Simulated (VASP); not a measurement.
# KYO3 (Pm-3m) in VASP: a series of runs

Runs on KYO3. Level: r2SCAN. Tasks: single point.

Everything below comes from runs of VASP 6.6.1. Logs are shortened: lines on timing, memory, paths and dates and some standing lists are left out, and cuts for length are marked.

## 1. The cell of the first run

The structure is cubic, space group Pm-3m (No. 221). Conventional cell: a = 4.434 Å, b = 4.434 Å, c = 4.434 Å, α = 90.00°, β = 90.00°, γ = 90.00°. K (site symmetry m-3m) has 12 O at 3.14 Å and 8 Y at 3.84 Å within 4.1 Å. Within 2.9 Å of Y (site symmetry m-3m) lie 6 O at 2.22 Å. Within 2.9 Å of O (site symmetry 4/mmm) lie 2 Y at 2.22 Å.

## 2. Single point, r2SCAN

Input file POSCAR:

```
KYO3
1.0
    4.4343442754      0.0000000000      0.0000000000
    0.0000000000      4.4343442754      0.0000000000
    0.0000000000      0.0000000000      4.4343442754
K Y O
1 1 3
Direct
    0.0000000000      0.0000000000      0.0000000000
    0.5000000000      0.5000000000      0.5000000000
    0.5000000000      0.5000000000      0.0000000000
    0.0000000000      0.5000000000      0.5000000000
    0.5000000000      0.0000000000      0.5000000000
```

Input file INCAR.step1:

```
SYSTEM = KYO3
PREC = Accurate ; ENCUT = 520
ISMEAR = -1 ; SIGMA = 0.02
LREAL = .FALSE. ; LASPH = .TRUE.
NELM = 60 ; NBANDS = 27
GGA = PE ; ALGO = Normal
EDIFF = 1E-4 ; LWAVE = .TRUE.
LCHARG = .FALSE.
```

Input file INCAR.step2:

```
SYSTEM = KYO3
PREC = Accurate ; ENCUT = 520
EDIFF = 1E-6 ; ISMEAR = -1
SIGMA = 0.02 ; LREAL = .FALSE.
LASPH = .TRUE. ; NELM = 60
ALGO = Normal ; ISIF = 2
LWAVE = .FALSE. ; LCHARG = .FALSE.
METAGGA = R2SCAN ; LMIXTAU = .TRUE.
NBANDS = 27 ; ISTART = 1
```

Input file KPOINTS:

```
regular mesh
0
G
  5 5 5
  0 0 0
```

Potentials or basis: VASP PAW PBE potentials, release 64 (K_sv, Y_sv, O).

Command:

```console
$ cat potpaw_PBE.64/K_sv/POTCAR potpaw_PBE.64/Y_sv/POTCAR potpaw_PBE.64/O/POTCAR > POTCAR
$ cp INCAR.step1 INCAR
$ mpirun -np 1 vasp_std > vasp.out
$ cp INCAR.step2 INCAR
$ mpirun -np 1 vasp_std > vasp.out
```

OUTCAR:

```text
SYSTEM = KYO3
   PREC = Accurate
   ENCUT = 520
   EDIFF = 1E-6
   ISMEAR = -1
   LREAL = .FALSE.
   LASPH = .TRUE.
   NELM = 60
   ISIF = 2
   METAGGA = R2SCAN
   ISTART = 1

 ion  position               nearest neighbor table
   1  0.000  0.000  0.000-   2 3.84   2 3.84   2 3.84   2 3.84   2 3.84   2 3.84   2 3.84   2 3.84

   2  0.500  0.500  0.500-   3 2.22   4 2.22   5 2.22   3 2.22   5 2.22   4 2.22   1 3.84   1 3.84
                             1 3.84   1 3.84   1 3.84   1 3.84   1 3.84   1 3.84
   3  0.500  0.500  0.000-   2 2.22   2 2.22
   4  0.000  0.500  0.500-   2 2.22   2 2.22
   5  0.500  0.000  0.500-   2 2.22   2 2.22

  LATTYP: Found a simple cubic cell.
 ALAT       =     4.4343442754

  Lattice vectors:

 A1 = (   4.4343442754,   0.0000000000,   0.0000000000)
 A2 = (   0.0000000000,   4.4343442754,   0.0000000000)
 A3 = (   0.0000000000,   0.0000000000,   4.4343442754)

Analysis of symmetry for initial positions (statically):
=====================================================================
 Subroutine PRICEL returns:
 Original cell was already a primitive cell.

 Routine SETGRP: Setting up the symmetry group for a
 simple cubic supercell.

 Subroutine GETGRP returns: Found 48 space group operations
 (whereof 48 operations were pure point group operations)
 out of a pool of 48 trial point group operations.

The static configuration has the point symmetry O_h .

Analysis of symmetry for dynamics (positions and initial velocities):
=====================================================================
 Subroutine PRICEL returns:
 Original cell was already a primitive cell.

 Routine SETGRP: Setting up the symmetry group for a
 simple cubic supercell.

 Subroutine GETGRP returns: Found 48 space group operations
 (whereof 48 operations were pure point group operations)
 out of a pool of 48 trial point group operations.

The dynamic configuration has the point symmetry O_h .

 Subroutine INISYM returns: Found 48 space group operations
 (whereof 48 operations are pure point group operations),
 and found     1 'primitive' translations

----------------------------------------------------------------------------------------

                                     Primitive cell

  volume of cell :      87.1943

  direct lattice vectors                    reciprocal lattice vectors
     4.434344275  0.000000000  0.000000000     0.225512486  0.000000000  0.000000000
     0.000000000  4.434344275  0.000000000     0.000000000  0.225512486  0.000000000
     0.000000000  0.000000000  4.434344275     0.000000000  0.000000000  0.225512486

  length of vectors
     4.434344275  4.434344275  4.434344275     0.225512486  0.225512486  0.225512486

  position of ions in fractional coordinates (direct lattice)
     0.000000000  0.000000000  0.000000000
     0.500000000  0.500000000  0.500000000
     0.500000000  0.500000000  0.000000000
     0.000000000  0.500000000  0.500000000
     0.500000000  0.000000000  0.500000000

  ion indices of the primitive-cell ions
   primitive index   ion index
                 1           1
                 2           2
                 3           3
                 4           4
                 5           5

----------------------------------------------------------------------------------------

 KPOINTS: regular mesh

Automatic generation of k-mesh.
 Grid dimensions read from file:
 generate k-points for:    5    5    5

 Generating k-lattice:

  Cartesian coordinates                     Fractional coordinates (reciprocal lattice)
     0.045102497  0.000000000  0.000000000     0.200000000  0.000000000  0.000000000
     0.000000000  0.045102497  0.000000000     0.000000000  0.200000000  0.000000000
     0.000000000  0.000000000  0.045102497     0.000000000  0.000000000  0.200000000

  Length of vectors
     0.045102497  0.045102497  0.045102497

  Shift w.r.t. Gamma in fractional coordinates (k-lattice)
     0.000000000  0.000000000  0.000000000

 Subroutine IBZKPT returns following result:
 ===========================================

 Found     10 irreducible k-points:

 Following reciprocal coordinates:
            Coordinates               Weight
  0.000000  0.000000  0.000000      1.000000
  0.200000  0.000000  0.000000      6.000000
  0.400000  0.000000  0.000000      6.000000
  0.200000  0.200000  0.000000     12.000000
  0.400000  0.200000  0.000000     24.000000
  0.400000  0.400000  0.000000     12.000000
  0.200000  0.200000  0.200000      8.000000
  0.400000  0.200000  0.200000     24.000000
  0.400000  0.400000  0.200000     24.000000
  0.400000  0.400000  0.400000      8.000000
   k-points           NKPTS =     10   k-points in BZ     NKDIM =     10   number of bands    NBANDS=     27
   number of dos      NEDOS =    301   number of ions     NIONS =      5
   total plane-waves  NPLWV =  46656
   dimension x,y,z NGX =    36 NGY =   36 NGZ =   36
   dimension x,y,z NGXF=    72 NGYF=   72 NGZF=   72
   ions per type =               1   1   3
   NGX,Y,Z   is equivalent  to a cutoff of  13.50, 13.50, 13.50 a.u.
   NGXF,Y,Z  is equivalent  to a cutoff of  26.99, 26.99, 26.99 a.u.
 SYSTEM =  KYO3
   PREC   = accura    normal or accurate (medium, high low for compatibility)
   ISTART =      1    job   : 0-new  1-cont  2-samecut
   ICHARG =      0    charge: 1-file 2-atom 10-const
   ISPIN  =      1    spin polarized calculation?
   LNONCOLLINEAR =      F non collinear calculations
   LSORBIT =      F    spin-orbit coupling
   LASPH  =      T    aspherical Exc in radial PAW
   ENCUT  =  520.0 eV  38.22 Ry    6.18 a.u.   8.24  8.24  8.24*2*pi/ulx,y,z
   NELM   =     60;   NELMIN=  2; NELMDL=  0     # of ELM steps
   EDIFF  = 0.1E-05   stopping-criterion for ELM
   LREAL  =      F    real-space projection
   EDIFFG = 0.1E-04   stopping-criterion for IOM
   NSW    =      0    number of steps for IOM
   IBRION =     -1    ionic relax: 0-MD 1-quasi-New 2-CG
   NFREE  =      0    steps in history (QN), initial steepest desc. (CG)
   ISIF   =      2    stress and relaxation
   ISYM   =      2    0-nonsym 1-usesym 2-fastsym
   POTIM  = 0.5000    time-step for ionic-motion
   TEBEG  =    0.0;   TEEND  =   0.0 temperature during run
   PSTRESS=    0.0 pullay stress
   NELECT =      38.0000    total number of electrons
   NUPDOWN=      -1.0000    fix difference up-down
   EMIN   =  10.00;   EMAX   =-10.00  energy-range for DOS
   EFERMI =   0.00;   METHOD = LEGACY
   ISMEAR =    -1;   SIGMA  =   0.02  broadening in eV -4-tet -1-fermi 0-gaus
   EFERMI_NEDOS =   21; number of points for ismear=-14 and -15
   IALGO  =     38    algorithm
   IMIX   =      4    mixing-type and parameters
     AMIX     =   0.40;   BMIX     =  1.00
     AMIX_MAG =   1.60;   BMIX_MAG =  1.00
  volume/ion in A,a.u.               =      17.44       117.68
  Fermi-wavevector in a.u.,A,eV,Ry     =   1.241195  2.345518 20.960654  1.540565
  Thomas-Fermi vector in A             =   2.375603
   LORBIT       =      0    0 simple, 1 ext, 2 COOP (PROOUT), +10 PAW based schemes
   METAGGA = R2SCAN    functional components
   LHFCALC =     F    Hartree Fock is set to
   AEXX    =    0.0000 exact exchange contribution
   IVDW    =     0    specifies the selected vdW correction
   LEPSILON=     F    determine dielectric tensor
   LRPA    =     F    only Hartree local field effects (RPA)
 non-spin polarized calculation
  energy-cutoff  :      520.00
  volume of cell :       87.19
 maximum number of plane-waves:      2358
 NGX is ok and might be reduce to    36
   NGX = 17   NGY = 17   NGZ = 17

 number of electron      37.9999980 magnetization

 Free energy of the ion-electron system (eV)
  ---------------------------------------------------
  ext. energy  EPLUGINS =         0.00000000
  ---------------------------------------------------
  free energy    TOTEN  =       -53.87409764 eV

  energy without entropy =      -53.85640497  energy(sigma->0) =      -53.86525130

 E-fermi :  -1.2391     XC(G=0):  -9.6605

 val. band max:       -1.2547438854   @ k =   0.4000   0.2000   0.0000
 cond. band min:      -1.2237799902   @ k =   0.4000   0.2000   0.2000
 fundamental gap:      0.0309638952
 Fermi energy:        -1.2390723980

 k-point     1 :       0.0000    0.0000    0.0000
  band No.  band energies     occupation
      1     -41.0617      2.00000
      2     -29.7800      2.00000
      3     -20.6214      2.00000
      4     -20.6214      2.00000
      5     -20.6214      2.00000
      6     -17.8144      2.00000
[... 19 lines left out ...]
     26       7.4352      0.00000
     27       9.4505      0.00000

 k-point     2 :       0.2000    0.0000    0.0000
  band No.  band energies     occupation
      1     -41.0599      2.00000
      2     -29.7788      2.00000
      3     -20.9408      2.00000
      4     -20.6186      2.00000
      5     -20.6185      2.00000
      6     -17.7701      2.00000
[... 19 lines left out ...]
     26       7.7725      0.00000
     27       9.4212      0.00000

 k-point     3 :       0.4000    0.0000    0.0000
  band No.  band energies     occupation
      1     -41.0569      2.00000
      2     -29.7769      2.00000
      3     -21.3293      2.00000
      4     -20.6140      2.00000
      5     -20.6139      2.00000
      6     -17.7777      2.00000
[... 19 lines left out ...]
     26       8.4191      0.00000
     27       9.3052      0.00000

 k-point     4 :       0.2000    0.2000    0.0000
  band No.  band energies     occupation
      1     -41.0580      2.00000
      2     -29.7776      2.00000
      3     -20.9407      2.00000
      4     -20.9367      2.00000
      5     -20.6158      2.00000
      6     -17.7055      2.00000
[... 19 lines left out ...]
     26       8.1019      0.00000
     27       9.7537      0.00000
[... 96 lines left out ...]
      4     -20.9360      2.00000
      5     -20.9281      2.00000
      6     -17.2106      2.00000
[... 19 lines left out ...]
     26       8.9202      0.00000
     27       9.6798      0.00000

 k-point     9 :       0.4000    0.4000    0.2000
  band No.  band energies     occupation
      1     -41.0503      2.00000
      2     -29.7725      2.00000
      3     -21.3225      2.00000
      4     -21.3212      2.00000
      5     -20.9268      2.00000
      6     -17.1536      2.00000
[... 19 lines left out ...]
     26       9.2240      0.00000
     27       9.7131      0.00000

 k-point    10 :       0.4000    0.4000    0.4000
  band No.  band energies     occupation
      1     -41.0473      2.00000
      2     -29.7707      2.00000
      3     -21.3179      2.00000
      4     -21.3149      2.00000
      5     -21.3149      2.00000
      6     -16.4021      2.00000
[... 19 lines left out ...]
     26       8.7568      0.00000
     27       9.8748      0.00000

------------------------ aborting loop because EDIFF is reached ----------------------------------------

  FORCE on cell =-STRESS in cart. coord.  units (eV):
  Direction    XX          YY          ZZ          XY          YZ          ZX
  --------------------------------------------------------------------------------------
  -------------------------------------------------------------------------------------
  Total       -0.5945988     -0.5945988     -0.5945988      0.0000000     -0.0000000      0.0000000
  in kB      -10.9256269    -10.9256269    -10.9256269      0.0000000     -0.0000000      0.0000000
  external PRESSURE =     -10.9256269 kB  Pullay stress =       0.0000000 kB

 VOLUME and BASIS-vectors are now :
 -----------------------------------------------------------------------------
  energy-cutoff  :      520.00
  volume of cell :       87.19
      direct lattice vectors                 reciprocal lattice vectors
     4.434344275  0.000000000  0.000000000     0.225512486  0.000000000  0.000000000
     0.000000000  4.434344275  0.000000000     0.000000000  0.225512486  0.000000000
     0.000000000  0.000000000  4.434344275     0.000000000  0.000000000  0.225512486

 POSITION                                       TOTAL-FORCE (eV/Angst)
 -----------------------------------------------------------------------------------
      0.00000      0.00000      0.00000         0.000000      0.000000      0.000000
      2.21717      2.21717      2.21717         0.000000      0.000000      0.000000
      2.21717      2.21717      0.00000         0.000000      0.000000      0.000000
      0.00000      2.21717      2.21717         0.000000      0.000000      0.000000
      2.21717      0.00000      2.21717         0.000000      0.000000      0.000000
 -----------------------------------------------------------------------------------
    total drift:                                0.000000      0.000000      0.000000

  FREE ENERGIE OF THE ION-ELECTRON SYSTEM (eV)
  ---------------------------------------------------
  free  energy   TOTEN  =       -53.8740976422 eV

  energy  without entropy=      -53.8564049663  energy(sigma->0) =      -53.86525130
```

It took 1.8 min on 1 thread of Intel Xeon (Emerald Rapids), shared host; peak memory 0.24 GiB.

Results:

```yaml
Free_energy: -53.8741 eV
Pressure: -1.1 GPa
Band_gap_on_the_k_mesh: zero (bands 19 and 20 overlap by 0.33 eV)
```

Caveat: the PAW data sets were made with another functional, which shifts forces and pressure a little.

## 3. Single point, r2SCAN

This run uses another cell than the first one, of 17.10 Å³/atom.

Edit POSCAR of step 2 so:

```diff
@@ -2,5 +2,5 @@
 1.0
-    4.4343442754      0.0000000000      0.0000000000
-    0.0000000000      4.4343442754      0.0000000000
-    0.0000000000      0.0000000000      4.4343442754
+    4.4051701131      0.0000000000      0.0000000000
+    0.0000000000      4.4051701131      0.0000000000
+    0.0000000000      0.0000000000      4.4051701131
 K Y O
```

Input file INCAR.step1:

```
PREC = Accurate
ENCUT = 520
ISMEAR = -1
SIGMA = 0.02
LREAL = False
LASPH = True
NELM = 100
NBANDS = 27
GGA = PE
ALGO = Normal
EDIFF = 1E-4
LWAVE = True
LCHARG = False
```

Input file INCAR.step2:

```
PREC = Accurate
ENCUT = 520
EDIFF = 1E-6
ISMEAR = -1
SIGMA = 0.02
LREAL = False
LASPH = True
NELM = 100
ALGO = Normal
ISIF = 2
LWAVE = False
LCHARG = True
METAGGA = R2SCAN
LMIXTAU = True
LELF = True
LVHAR = True
NBANDS = 27
ISTART = 1
```

Input file KPOINTS:

```
regular mesh
0
Gamma
  5 5 5
```

Potentials or basis: VASP PAW PBE potentials, release 64 (K_sv, Y_sv, O).

Command:

```console
$ cat potpaw_PBE.64/K_sv/POTCAR potpaw_PBE.64/Y_sv/POTCAR potpaw_PBE.64/O/POTCAR > POTCAR
$ cp INCAR.step1 INCAR
$ mpirun -np 1 vasp_std > vasp.out
$ cp INCAR.step2 INCAR
$ mpirun -np 1 vasp_std > vasp.out
```

It took 2.1 min on 1 thread of Intel Xeon 8481C, shared host; peak memory 0.24 GiB.

Results (log left out):

```
Free energy            : -53.8779 eV
Pressure               : 0.1 GPa
Band gap on the k mesh : zero (bands 19 and 20 overlap by 0.34 eV)
```

Levels at points of the mesh, in eV from the Fermi level:
```csv
k point,band 17,band 18,band 19,band 20,band 21,band 22
"(0.00, 0.00, 0.00)",-0.30,0.13,0.13,0.13,6.47,6.95
```

Caveat: the PAW data sets were made with another functional, which shifts forces and pressure a little.

## 4. Single point, r2SCAN

This run uses another cell than the first one, of 16.75 Å³/atom.

Edit POSCAR of step 3 so:

```diff
@@ -2,5 +2,5 @@
 1.0
-    4.4051701131      0.0000000000      0.0000000000
-    0.0000000000      4.4051701131      0.0000000000
-    0.0000000000      0.0000000000      4.4051701131
+    4.3756043222      0.0000000000      0.0000000000
+    0.0000000000      4.3756043222      0.0000000000
+    0.0000000000      0.0000000000      4.3756043222
 K Y O
```

Input file INCAR.step1:

```
ALGO = Normal ; EDIFF = 1E-4
ENCUT = 520 ; GGA = PE
ISMEAR = -1 ; LASPH = True
LCHARG = False ; LREAL = False
LWAVE = True ; NBANDS = 27
NELM = 80 ; PREC = Accurate
SIGMA = 0.02
```

Input file INCAR.step2:

```
ALGO = Normal ; EDIFF = 1E-6
ENCUT = 520 ; ISIF = 2
ISMEAR = -1 ; ISTART = 1
LASPH = True ; LCHARG = True
LELF = True ; LMIXTAU = True
LREAL = False ; LVHAR = True
LWAVE = False ; METAGGA = R2SCAN
NBANDS = 27 ; NELM = 80
PREC = Accurate ; SIGMA = 0.02
```

Input file KPOINTS:

```
k-points
0
Gamma
  5 5 5
```

Command:

```console
$ cat potpaw_PBE.64/K_sv/POTCAR potpaw_PBE.64/Y_sv/POTCAR potpaw_PBE.64/O/POTCAR > POTCAR
$ cp INCAR.step1 INCAR
$ mpirun -np 1 vasp_std > vasp.out
$ cp INCAR.step2 INCAR
$ mpirun -np 1 vasp_std > vasp.out
```

It took 42 s on 1 thread of Intel Xeon 8481C, shared host; peak memory 0.24 GiB.

Results (log left out):

| Item | Value |
| --- | --- |
| Free energy | -53.8683 eV |
| Pressure | 1.4 GPa |
| Band gap on the k mesh | zero (bands 19 and 20 overlap by 0.35 eV) |

Levels at points of the mesh, in eV from the Fermi level:
| k point | band 15 | band 16 | band 17 | band 18 | band 19 | band 20 | band 21 | band 22 | band 23 | band 24 |
| --- | --- | --- | --- | --- | --- | --- | --- | --- | --- | --- |
| (0.00, 0.00, 0.00) | -0.32 | -0.32 | -0.32 | 0.14 | 0.14 | 0.14 | 6.58 | 6.98 | 6.98 | 6.98 |

Caveat: the PAW data sets were made with another functional, which shifts forces and pressure a little.

## 5. Single point, r2SCAN

This run uses another cell than the first one, of 17.10 Å³/atom.

Edit POSCAR of step 4 so:

```diff
@@ -2,5 +2,5 @@
 1.0
-    4.3756043222      0.0000000000      0.0000000000
-    0.0000000000      4.3756043222      0.0000000000
-    0.0000000000      0.0000000000      4.3756043222
+    4.4051701131      0.0000000000      0.0000000000
+    0.0000000000      4.4051701131      0.0000000000
+    0.0000000000      0.0000000000      4.4051701131
 K Y O
```

Input file INCAR.step1:

```
SYSTEM = KYO3
PREC = Accurate ; ENCUT = 520
ISMEAR = -1 ; SIGMA = 0.02
LREAL = .FALSE. ; LASPH = .TRUE.
NELM = 80 ; NBANDS = 27
GGA = PE ; ALGO = Normal
EDIFF = 1E-4 ; LWAVE = .TRUE.
LCHARG = .FALSE.
```

Input file INCAR.step2:

```
SYSTEM = KYO3
PREC = Accurate ; ENCUT = 520
EDIFF = 1E-6 ; ISMEAR = -1
SIGMA = 0.02 ; LREAL = .FALSE.
LASPH = .TRUE. ; NELM = 80
ALGO = Normal ; ISIF = 2
LWAVE = .FALSE. ; LCHARG = .TRUE.
METAGGA = R2SCAN ; LMIXTAU = .TRUE.
LELF = .TRUE. ; LVHAR = .TRUE.
NBANDS = 27 ; ISTART = 1
```

Input file KPOINTS:

```
regular mesh
0
G
  5 5 5
  0 0 0
```

Command:

```console
$ cat potpaw_PBE.64/K_sv/POTCAR potpaw_PBE.64/Y_sv/POTCAR potpaw_PBE.64/O/POTCAR > POTCAR
$ cp INCAR.step1 INCAR
$ mpirun -np 1 vasp_std > vasp.out
$ cp INCAR.step2 INCAR
$ mpirun -np 1 vasp_std > vasp.out
```

It took 93 s on 1 thread of Intel Xeon 8481C, shared host; peak memory 0.24 GiB.

Results (log left out):

* Free energy: -53.8779 eV
* Pressure: 0.1 GPa
* Band gap on the k mesh: zero (bands 19 and 20 overlap by 0.34 eV)

Levels at points of the mesh, in eV from the Fermi level:
| k point | band 15 | band 16 | band 17 | band 18 | band 19 | band 20 | band 21 | band 22 | band 23 | band 24 |
| --- | --- | --- | --- | --- | --- | --- | --- | --- | --- | --- |
| (0.00, 0.00, 0.00) | -0.30 | -0.30 | -0.30 | 0.13 | 0.13 | 0.13 | 6.47 | 6.95 | 6.95 | 6.95 |

Caveat: the PAW data sets were made with another functional, which shifts forces and pressure a little.

## 6. Summary

```tsv
cell	gap on the mesh (eV)	pressure (GPa)
a = 4.434 Å, 5 atoms	none	-1.1
a = 4.405 Å, 5 atoms	none	0.1
a = 4.376 Å, 5 atoms	none	1.4
```

Alike in all rows: task single point; level r2SCAN; potentials or basis VASP PAW PBE potentials, release 64 (K_sv, Y_sv, O); no spin polarisation; k mesh 5 × 5 × 5; cutoff (eV) 520; smearing fermi-dirac 0.02 eV.

Caveats: the PAW data sets were made with another functional, which shifts forces and pressure a little.

Total energies depend on the potentials used, so only differences within one code and one set of settings carry meaning.

The gap in the log of VASP goes by the Fermi energy; the results here count the filled bands.